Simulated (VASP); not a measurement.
VASP runs on AlV2C (space group P6_3/mmc) share one base input (PBE GGA, plane waves, VASP's PBE PAW potentials (set 64)) and change the settings named in each case.

### POSCAR
```
AlV2C
1.0
  2.8876000000   0.0000000000   0.0000000000
 -1.4438000000   2.5007350000   0.0000000000
  0.0000000000   0.0000000000  13.1048200000
Al V C
2 4 2
Cartesian
 -0.0000014438   1.6671575002   3.2762050000
  1.4438014438   0.8335774998   9.8286150000
 -0.0000014438   1.6671575002   7.6844043516
  1.4438014438   0.8335774998   5.4204156484
  1.4438014438   0.8335774998   1.1319943516
 -0.0000014438   1.6671575002  11.9728256484
  0.0000000000   0.0000000000   0.0000000000
  0.0000000000   0.0000000000   6.5524100000
```

KPOINTS:
```
kpoints
0
gamma
15 15 3
0 0 0
```

**INCAR**
```
ALGO = Normal
EDIFF = 1E-6
ENCUT = 400
GGA = PE
ISIF = 2
ISMEAR = 0
LASPH = .TRUE.
LCHARG = .FALSE.
LMAXMIX = 4
LREAL = .FALSE.
LWAVE = .FALSE.
NELM = 100
PREC = Accurate
SIGMA = 0.272
SYSTEM = AlV2C
```

POTCAR, in this order: Al V_sv C (PBE.64 set). Program: vasp_std.

```
change                                                     pressure (GPa)  largest force (eV/Å)    −TS (eV)
---------------------------------------------------------  --------------  --------------------  ----------
base run                                                             1.04                 0.199     -0.1654
SIGMA = 0.3, KPOINTS 12×12×3 Γ-centred mesh                          1.07                 0.185     -0.1980
SIGMA = 0.3                                                          1.08                 0.200     -0.1998
ISYM = 0                                                             1.05                 0.201     -0.1654
SIGMA = 0.3                                                          1.08                 0.200     -0.1998
EDIFF = 1E-02                                                        0.46                 0.215     -0.1653
KPOINTS 11×11×2 Γ-centred mesh shifted by (0.5, 0.5, 0.5)            1.04                 0.198     -0.1661
```

Q: Read off the table which change moves the pressure most. Is that a property of the crystal?

A: 
EDIFF = 1E-02, which gives 0.46 GPa against 1.04 GPa in the base run. It is no property of the crystal: the loose threshold stops the self-consistency loop early, and the pressure and forces carry the error left in the density.

Energies of different potentials or functionals have different zeros.  At 400 eV the pressure can carry a Pulay error.

Left out are runs that ran out of time, are held back, or changed the cell or the kind of run, fixed moments of cells without a moment, rows past the twelfth, gaps on odd meshes, pressures of charged cells and columns that move by less than the noise.

The structure comes from a computed database's AlV2C entry; how it stands against other phases isn't given here. The cell was not relaxed at this level, forces remain on its atoms. The run is not spin-polarised, so no magnetic state was tried.
